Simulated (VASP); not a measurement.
A convergence study with VASP on TiAl (space group no. 123 when undisturbed): a few settings are varied, all else stays as given below, so the limit is that of these other settings. One atom is moved off its site, so that forces are finite.

```xyz
2
Lattice="2.8441 0.0000 0.0000 0.0000 2.8441 0.0000 0.0000 0.0000 4.0903" Properties=species:S:1:pos:R:3 pbc="T T T"
Ti     0.0000     0.0000     0.0500
Al     1.4221     1.4221     2.0452
```

The numbers are results of PBE GGA, VASP's PBE PAW potentials (set 64) (plane waves; VASP), not measurements. The last row used: 300 eV cut-off, 12×12×8 Γ-centred mesh, Gaussian smearing of 0.10 eV, potentials Ti_sv Al.

```
setting      E (eV/atom)  pressure (GPa)  largest force (eV/Å)  irreducible k-points
-----------  -----------  --------------  --------------------  --------------------
NBANDS = 8             ?           -2.09                     ?                   140
NBANDS = 9       -6.1837           -2.12                 0.272                   140
NBANDS = 10      -6.1838           -2.12                 0.275                   140
NBANDS = 11      -6.1838           -2.12                 0.275                   140
NBANDS = 12      -6.1838           -2.12                 0.275                   140
NBANDS = 14      -6.1838           -2.12                 0.274                   140
NBANDS = 18      -6.1838           -2.14                 0.275                   140
NBANDS = 24      -6.1838           -2.14                 0.275                   140
NBANDS = 40      -6.1838           -2.17                 0.275                   140
```

### Question
Fill in the missing entries.

### Answer

- NBANDS = 8, E (eV/atom): -6.1833
- NBANDS = 8, largest force (eV/Å): 0.266

VASP warned of too few bands at NBANDS = 8; NBANDS = 9; NBANDS = 10.

Left out are rungs that failed or repeat a setting and relaxations that didn't move; long series are thinned to 24 rows.

The structure is a typed TiAl crystal (space group no. 123). The cell was not relaxed at this level, it is distorted from the ideal structure. The electron count is odd and the run is not spin-polarised, which forces a metal. The pressure's drift from NBANDS = 14 to 40 is numerical, since the added bands are empty.
